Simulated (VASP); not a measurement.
Method: HSE06 screened hybrid, VASP's PBE PAW potentials (set 64) (plane waves; VASP).

A VASP calculation is set up with these files.

### POSCAR
```
Cd31Te31
1.0
 13.2498873591   0.0000000000   0.0000000000
  0.0000000000  13.2498873591   0.0000000000
  0.0000000000   0.0000000000  13.2498873591
Cd Te
31 31
Cart
  6.6276209677  13.2233601266  13.2269931848
  9.9143149860   3.3373219810  13.1849914142
  9.9142231086  13.1814889350   3.3387887727
  0.0109268972  13.2396279607  13.2408225931
  3.2934581719   3.3343398076  13.2383484946
  6.6307838351   6.6170128627  13.1794417108
  9.9113937740   9.9549447043  13.2378342161
  3.2936997730  13.2393291930   3.3402667671
  6.1942534330   2.9453620920   2.9438624525
 10.3021101572   7.0588798371   2.9473621452
  6.6320466341  13.1842001667   6.6185689626
 10.2987040775   2.9492684185   7.0596777599
  9.9129341198  13.2364033038   9.9582033272
  0.0231312969   6.6214348841  13.2253246702
  3.3129272662   9.9381343390   0.0043857525
  0.0665209111   3.3369437126   3.3381722766
  3.3434826128   6.7844808576   3.4212877759
  6.4680094896   9.9081151212   3.4233543754
  0.0197789244  13.2248135121   6.6239845957
  3.3425906848   3.4224158369   6.7860107969
  9.8251278119   9.9013174732   6.7846885310
  3.3157931109   0.0049635973   9.9374746748
  6.4682855324   3.4248121108   9.9102552231
  9.8267945629   6.7842514027   9.9032095041
  0.0114629479   9.9577304295   3.3387914015
  0.0720497221   6.6181705266   6.6188200136
  3.4038728368   9.8484969377   6.5829479549
  0.0117459642   3.3361585693   9.9556778775
  3.4029796314   6.5818034216   9.8490678104
  6.6635965637   9.8452602989   9.8449933773
  0.0006676207   9.9342638561   9.9369870630
  8.3090735737   1.6387018961   1.6405883992
 11.6075528302   4.9447705423   1.6436114365
 11.6049749374   1.6443837870   4.9460289835
  1.6543662256   1.6576734558   1.6594800647
  4.9091313848   5.0545877526   1.6457851468
  8.1922616154   8.3391055948   1.6467172326
 11.5914197461  11.5945965113   1.6578483914
  4.9118984542   1.6496568857   5.0560540871
 11.6031013980   8.3386793724   5.0565131931
  8.1931830854   1.6460994487   8.3447685344
 11.6035377936   5.0566770346   8.3394046169
 11.5918479308   1.6579452627  11.5954336100
  1.6422997811   8.2940732411   1.6653348057
  4.9567462225  11.6077980445   1.6677708081
  1.7065474779   4.9765684673   4.9761974427
  5.1155343287   8.1342626926   5.1324355511
  8.2730600724  11.5447714851   4.9785217247
  1.6430205352   1.6647076170   8.2932719197
  5.1161335973   5.1332378133   8.1353643665
  8.1105336840   8.1301648019   8.1318957712
 11.5822661303  11.6035450162   8.2944737242
  4.9595210377   1.6658127901  11.6086691610
  8.2754637703   4.9768218052  11.5453641354
 11.5823857914   8.2927440071  11.6055650516
  1.6842994490  11.5660610769   5.0008943211
  1.6661860434   8.2930847915   8.2934933412
  4.9569051363  11.5872215392   8.2929133154
  1.6850210246   4.9975877720  11.5652056257
  4.9556013037   8.2938219848  11.5854664207
  8.2493558583  11.5632088213  11.5644451325
  1.6587807330  11.5925576001  11.5917017607
```

### INCAR
```
SYSTEM = Cd31Te31
PREC = Normal
ENCUT = 400
EDIFF = 1E-5
NELM = 50
ALGO = Normal
LREAL = Auto
LASPH = .TRUE.
ISMEAR = 0
SIGMA = 0.05
GGA = PE
LMAXMIX = 4
LWAVE = .FALSE.
LCHARG = .FALSE.
NELMIN = 4
ISYM = 0
ISPIN = 2
NUPDOWN = 2
MAGMOM = 62*0.0323
LORBIT = 10
HFSCREEN = 0.2
AEXX = 0.25
LHFCALC = .TRUE.
PRECFOCK = Fast
ISIF = 0
```

**KPOINTS**
```
Automatic mesh
0
Gamma
1 1 1
0 0 0
```

POTCAR, in this order: Cd Te (PBE.64 set). Program: vasp_gam. Read from the step before: WAVECAR.

Output

### OUTCAR
```
 ion  position               nearest neighbor table
   1  0.500  0.998  0.998-  61 2.85  45 2.87  53 2.87  32 2.89
   2  0.748  0.252  0.995-  54 2.84  43 2.86  33 2.89  32 2.89
   3  0.748  0.995  0.252-  48 2.84  38 2.86  32 2.89  34 2.89
   4  0.001  0.999  0.999-  62 2.85  35 2.88  38 2.88  43 2.88
   5  0.249  0.252  0.999-  59 2.86  53 2.87  35 2.88  36 2.88
   6  0.500  0.499  0.995-  54 2.84  60 2.86  36 2.89  37 2.89
   7  0.748  0.751  0.999-  61 2.85  55 2.87  38 2.88  37 2.88
   8  0.249  0.999  0.252-  56 2.85  45 2.87  35 2.88  39 2.88
   9  0.467  0.222  0.222-  39 2.79  36 2.79  32 2.81
  10  0.778  0.533  0.222-  40 2.79  37 2.79  33 2.81
  11  0.501  0.995  0.500-  48 2.84  58 2.86  39 2.89  41 2.89
  12  0.777  0.223  0.533-  42 2.79  41 2.79  34 2.81
  13  0.748  0.999  0.752-  61 2.85  52 2.87  43 2.88  41 2.88
  14  0.002  0.500  0.998-  59 2.86  55 2.88  44 2.88  33 2.89
  15  0.250  0.750  0.000-  60 2.86  62 2.87  44 2.87  45 2.87
  16  0.005  0.252  0.252-  46 2.84  35 2.86  33 2.89  34 2.89
  17  0.252  0.512  0.258-  47 2.81  44 2.87  46 2.89  36 2.93
  18  0.488  0.748  0.258-  47 2.81  45 2.87  48 2.89  37 2.93
  19  0.001  0.998  0.500-  56 2.86  52 2.88  49 2.88  34 2.89
  20  0.252  0.258  0.512-  50 2.81  49 2.87  46 2.89  39 2.93
  21  0.742  0.747  0.512-  51 2.81  52 2.87  48 2.89  40 2.93
  22  0.250  0.000  0.750-  58 2.86  62 2.87  53 2.87  49 2.87
  23  0.488  0.258  0.748-  50 2.81  53 2.87  54 2.89  41 2.93
  24  0.742  0.512  0.747-  51 2.81  55 2.87  54 2.89  42 2.93
  25  0.001  0.752  0.252-  56 2.85  44 2.87  38 2.88  40 2.88
  26  0.005  0.499  0.500-  46 2.84  57 2.86  42 2.89  40 2.89
  27  0.257  0.743  0.497-  47 2.82  58 2.89  57 2.89  56 2.90
  28  0.001  0.252  0.751-  59 2.85  49 2.87  43 2.88  42 2.88
  29  0.257  0.497  0.743-  50 2.82  60 2.89  57 2.89  59 2.90
  30  0.503  0.743  0.743-  51 2.82  60 2.89  58 2.89  61 2.90
  31  0.000  0.750  0.750-  57 2.86  62 2.87  55 2.87  52 2.88
  32  0.627  0.124  0.124-   9 2.81   1 2.89   2 2.89   3 2.89
  33  0.876  0.373  0.124-  10 2.81  14 2.89   2 2.89  16 2.89
  34  0.876  0.124  0.373-  12 2.81  19 2.89   3 2.89  16 2.89
  35  0.125  0.125  0.125-  16 2.86   4 2.88   5 2.88   8 2.88
  36  0.371  0.381  0.124-   9 2.79   5 2.88   6 2.89  17 2.93
  37  0.618  0.629  0.124-  10 2.79   7 2.88   6 2.89  18 2.93
  38  0.875  0.875  0.125-   3 2.86   4 2.88  25 2.88   7 2.88
  39  0.371  0.125  0.382-   9 2.79   8 2.88  11 2.89  20 2.93
  40  0.876  0.629  0.382-  10 2.79  25 2.88  26 2.89  21 2.93
  41  0.618  0.124  0.630-  12 2.79  13 2.88  11 2.89  23 2.93
  42  0.876  0.382  0.629-  12 2.79  28 2.88  26 2.89  24 2.93
  43  0.875  0.125  0.875-   2 2.86   4 2.88  13 2.88  28 2.88
  44  0.124  0.626  0.126-  25 2.87  15 2.87  17 2.87  14 2.88
  45  0.374  0.876  0.126-   8 2.87  18 2.87  15 2.87   1 2.87
  46  0.129  0.376  0.376-  16 2.84  26 2.84  17 2.89  20 2.89
  47  0.386  0.614  0.387-  17 2.81  18 2.81  27 2.82
  48  0.624  0.871  0.376-   3 2.84  11 2.84  18 2.89  21 2.89
  49  0.124  0.126  0.626-  28 2.87  20 2.87  22 2.87  19 2.88
  50  0.386  0.387  0.614-  20 2.81  23 2.81  29 2.82
  51  0.612  0.614  0.614-  21 2.81  24 2.81  30 2.82
  52  0.874  0.876  0.626-  13 2.87  21 2.87  19 2.88  31 2.88
  53  0.374  0.126  0.876-   5 2.87  22 2.87  23 2.87   1 2.87
  54  0.625  0.376  0.871-   2 2.84   6 2.84  23 2.89  24 2.89
  55  0.874  0.626  0.876-   7 2.87  24 2.87  31 2.87  14 2.88
  56  0.127  0.873  0.377-   8 2.85  25 2.85  19 2.86  27 2.90
  57  0.126  0.626  0.626-  26 2.86  31 2.86  29 2.89  27 2.89
  58  0.374  0.875  0.626-  11 2.86  22 2.86  30 2.89  27 2.89
  59  0.127  0.377  0.873-  28 2.85   5 2.86  14 2.86  29 2.90
  60  0.374  0.626  0.874-   6 2.86  15 2.86  30 2.89  29 2.89
  61  0.623  0.873  0.873-  13 2.85   7 2.85   1 2.85  30 2.90
  62  0.125  0.875  0.875-   4 2.85  31 2.87  15 2.87  22 2.87
 Subroutine IBZKPT returns following result:
 Found      1 irreducible k-points:

 Following reciprocal coordinates:
            Coordinates               Weight
  0.000000  0.000000  0.000000      1.000000
 Subroutine IBZKPT_HF returns following result:
   k-points           NKPTS =      1   k-points in BZ     NKDIM =      1   number of bands    NBANDS=    336
   number of dos      NEDOS =    301   number of ions     NIONS =     62
   total plane-waves  NPLWV = 343000
   dimension x,y,z NGX =    70 NGY =   70 NGZ =   70
   dimension x,y,z NGXF=   140 NGYF=  140 NGZF=  140
...
```

OSZICAR:
```
       N       E                     dE             d eps       ncg     rms          rms(c)
DAV:   1    -0.182781192668E+03   -0.18278E+03   -0.37801E+01  1344   0.111E+01    0.515E+01
DAV:   2    -0.183049149779E+03   -0.26796E+00   -0.18803E+00  1424   0.343E+00    0.340E+01
DAV:   3    -0.183018093894E+03    0.31056E-01   -0.15345E-01  1536   0.984E-01    0.215E+01
DAV:   4    -0.183008209548E+03    0.98843E-02   -0.15388E-02  1440   0.272E-01    0.130E+01
DAV:   5    -0.183006708895E+03    0.15007E-02   -0.46408E-03  1424   0.122E-01    0.787E+00
DAV:   6    -0.183009471278E+03   -0.27624E-02   -0.30693E-03  1432   0.110E-01    0.475E+00
DAV:   7    -0.183014133789E+03   -0.46625E-02   -0.53191E-03  1432   0.148E-01    0.287E+00
DAV:   8    -0.183015088303E+03   -0.95451E-03   -0.65084E-03  1408   0.160E-01    0.172E+00
DAV:   9    -0.183014175644E+03    0.91266E-03   -0.41300E-03  1560   0.120E-01    0.105E+00
DAV:  10    -0.183013890671E+03    0.28497E-03   -0.14759E-03  1512   0.685E-02    0.661E-01
DAV:  11    -0.183013879346E+03    0.11325E-04   -0.62136E-04  1392   0.354E-02    0.420E-01
DAV:  12    -0.183013884992E+03   -0.56455E-05   -0.25662E-04  1280   0.218E-02    0.263E-01
DAV:  13    -0.183013882252E+03    0.27400E-05   -0.12022E-04  1120   0.155E-02    0.156E-01
DAV:  14    -0.183013884415E+03   -0.21633E-05   -0.43024E-05  1128   0.103E-02
   1 F= -.18301388E+03 E0= -.18301203E+03  d E =-.371296E-02  mag=     2.0000
```

### OUTCAR
```
------------------------ aborting loop because EDIFF is reached ----------------------------------------
  volume of cell :     2326.14
      direct lattice vectors                 reciprocal lattice vectors
    13.249887359  0.000000000  0.000000000     0.075472340  0.000000000  0.000000000
     0.000000000 13.249887359  0.000000000     0.000000000  0.075472340  0.000000000
     0.000000000  0.000000000 13.249887359     0.000000000  0.000000000  0.075472340
  FREE ENERGIE OF THE ION-ELECTRON SYSTEM (eV)
  ---------------------------------------------------
  free  energy   TOTEN  =      -183.0138844150 eV

  energy  without entropy=     -183.0101714529  energy(sigma->0) =     -183.01202793

  exchange ACFDT corr.  =         0.00000000  see jH, gK, PRB 81, 115126

 total charge

# of ion       s       p       d       tot
------------------------------------------
    1        0.432   0.275   9.571  10.279
    2        0.435   0.274   9.572  10.280
    3        0.435   0.274   9.572  10.280
    4        0.433   0.276   9.572  10.281
    5        0.432   0.278   9.571  10.282
    6        0.434   0.277   9.572  10.283
    7        0.432   0.278   9.571  10.281
    8        0.432   0.278   9.571  10.281
    9        0.474   0.253   9.567  10.294
   10        0.474   0.253   9.567  10.295
   11        0.434   0.277   9.572  10.283
   12        0.474   0.253   9.567  10.294
   13        0.432   0.278   9.571  10.282
   14        0.431   0.275   9.572  10.278
   15        0.432   0.277   9.572  10.281
   16        0.434   0.274   9.572  10.280
   17        0.436   0.274   9.570  10.281
   18        0.438   0.272   9.570  10.280
   19        0.431   0.275   9.572  10.278
   20        0.436   0.274   9.570  10.281
   21        0.437   0.273   9.571  10.281
   22        0.432   0.277   9.572  10.281
   23        0.438   0.272   9.570  10.280
   24        0.437   0.273   9.571  10.281
   25        0.432   0.278   9.571  10.281
   26        0.434   0.277   9.572  10.283
   27        0.433   0.276   9.570  10.279
   28        0.432   0.278   9.571  10.281
   29        0.433   0.276   9.571  10.279
   30        0.433   0.275   9.571  10.280
   31        0.432   0.276   9.572  10.280
   32        1.316   2.190   0.016   3.522
   33        1.316   2.192   0.016   3.524
   34        1.316   2.192   0.016   3.524
   35        1.314   2.195   0.016   3.525
   36        1.316   2.192   0.016   3.524
   37        1.316   2.193   0.016   3.525
   38        1.314   2.195   0.016   3.525
   39        1.316   2.192   0.016   3.524
   40        1.316   2.191   0.016   3.524
   41        1.316   2.193   0.016   3.525
   42        1.316   2.192   0.016   3.524
   43        1.314   2.195   0.016   3.525
   44        1.314   2.193   0.016   3.523
   45        1.314   2.190   0.016   3.521
   46        1.313   2.200   0.016   3.529
   47        1.331   2.139   0.017   3.487
   48        1.314   2.198   0.016   3.527
   49        1.313   2.194   0.016   3.524
   50        1.331   2.140   0.017   3.488
   51        1.330   2.153   0.017   3.499
   52        1.313   2.196   0.016   3.525
   53        1.314   2.191   0.016   3.521
   54        1.314   2.198   0.016   3.527
   55        1.313   2.196   0.016   3.525
   56        1.313   2.194   0.017   3.524
   57        1.313   2.197   0.016   3.526
   58        1.313   2.198   0.016   3.527
   59        1.313   2.195   0.017   3.524
   60        1.313   2.198   0.016   3.527
   61        1.312   2.198   0.016   3.527
   62        1.313   2.198   0.016   3.528
--------------------------------------------------
tot         54.357  76.358 297.197 427.912

 magnetization (x)

# of ion       s       p       d       tot
------------------------------------------
    1        0.007   0.001   0.002   0.010
    2        0.012   0.001   0.001   0.015
    3        0.012   0.001   0.001   0.015
    4        0.012   0.000   0.001   0.013
    5        0.009   0.000   0.001   0.010
    6        0.013   0.000   0.001   0.014
    7        0.009   0.000   0.000   0.010
    8        0.009   0.000   0.001   0.010
    9        0.011   0.000   0.001   0.012
   10        0.011   0.001   0.000   0.012
   11        0.013   0.000   0.001   0.014
   12        0.011   0.001   0.000   0.012
   13        0.009   0.000   0.000   0.010
   14        0.007   0.000   0.001   0.009
   15        0.010   0.000   0.001   0.011
   16        0.013   0.001   0.000   0.014
   17        0.008   0.001   0.003   0.011
   18        0.007   0.005   0.003   0.015
   19        0.007   0.000   0.001   0.008
   20        0.008   0.001   0.002   0.011
   21        0.008   0.002   0.002   0.012
   22        0.010   0.000   0.001   0.011
   23        0.007   0.005   0.003   0.015
...
```
(Selected blocks of OUTCAR.)

The supercell is sampled at Γ alone, which is coarse: total energies, pressure and levels can be off, energies of defects by several tenths of an eV.

The cell is a supercell with a defect, built from CdTe (zinc blende): vac_Cd-vac_Te (one Cd and one Te removed, neutral). NUPDOWN = 2 holds it in a triplet. The highest filled spin-up level (2.33 eV) lies above the lowest empty spin-down level (1.25 eV), so this is an excited spin state, and its energy shouldn't be taken as the defect's ground state. The cell's shape comes from a PBE relaxation.
